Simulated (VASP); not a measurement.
Elastic constants (GPa) of a crystal from PBEsol GGA, VASP's PBE PAW potentials (set 64) (VASP):

```
      xx    yy    zz    yz    xz    xy
--  ----  ----  ----  ----  ----  ----
xx  48.4  21.5  21.5   0.0   0.0   0.0
yy  21.5  48.4  21.5   0.0   0.0   0.0
zz  21.5  21.5  48.4   0.0   0.0   0.0
yz   0.0   0.0   0.0  11.0   0.0   0.0
xz   0.0   0.0   0.0   0.0  11.0   0.0
xy   0.0   0.0   0.0   0.0   0.0  11.0
```

Problem. Work out the Voigt, Reuss and Hill moduli, Young's modulus and Poisson's ratio.

Solution. All eigenvalues are positive (smallest 11.0 GPa), so the crystal is stable. K_V = (C11+C22+C33+2(C12+C13+C23))/9 = (145.2 + 2×64.5)/9 = 30.5 GPa; G_V = (145.2 − 64.5 + 3×33.0)/15 = 12.0 GPa. From the compliances, K_R = 30.5 GPa and G_R = 11.9 GPa. Hill: K = 30.5 GPa, G = 11.9 GPa, E = 9KG/(3K+G) = 31.6 GPa, ν = (3K−2G)/(2(3K+G)) = 0.327. K/G = 2.56, above Pugh's 1.75; universal anisotropy A^U = 0.05.

Problem. With a density of 7.45 g/cm³, what are the mean sound speeds?

Solution. v_l = √((K+4G/3)/ρ) = 2.50 km/s and v_t = √(G/ρ) = 1.27 km/s. The crystal is TlCl (CsCl type), cubic.

The compound is TlCl in the CsCl type structure. It was relaxed first, which changed the volume by -6 %.
